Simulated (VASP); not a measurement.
All values below come from PBE GGA, VASP's PBE PAW potentials (set 64) (plane waves; VASP).

VASP ran on this input.

**INCAR**
```
ALGO=Normal
EDIFF=1E-6
EDIFFG=-0.02
ENCUT=620
GGA=PE
IBRION=2
ISIF=3
ISMEAR=1
LASPH=.TRUE.
LCHARG=.FALSE.
LMAXMIX=4
LREAL=.FALSE.
LWAVE=.FALSE.
NELM=100
NSW=40
PREC=Accurate
PSTRESS=100
SIGMA=0.1
SYSTEM=TiN
```

KPOINTS:
```
Automatic mesh
0
Gamma
15 15 15
0 0 0
```

File POSCAR:
```
TiN
1.0
  0.0000000000   2.1119017776   2.1119017776
  2.1119017776   0.0000000000   2.1119017776
  2.1119017776   2.1119017776   0.0000000000
Ti N
1 1
Cartesian
  0.0000000000   0.0000000000   0.0000000000
  2.1119017776   2.1119017776   2.1119017776
```

POTCAR, in this order: Ti_sv N (PBE.64 set). Program: vasp_std.

Q: What will the output report for the number of irreducible k-points (NKPTS), largest plane-wave count, number of space-group operations, FFT grid (NGX, NGY, NGZ)?

A: 
```yaml
number of irreducible k-points (NKPTS): 120
largest_plane_wave_count: 680
number_of_space_group_operations: 48
FFT grid (NGX, NGY, NGZ): 24 × 24 × 24
```

The compound is TiN in the rock salt structure. This run relaxes it under an external pressure of 10 GPa. Symmetry was kept, so distortions that lower it aren't found. The electron count is odd and the run is not spin-polarised, which forces a metal.
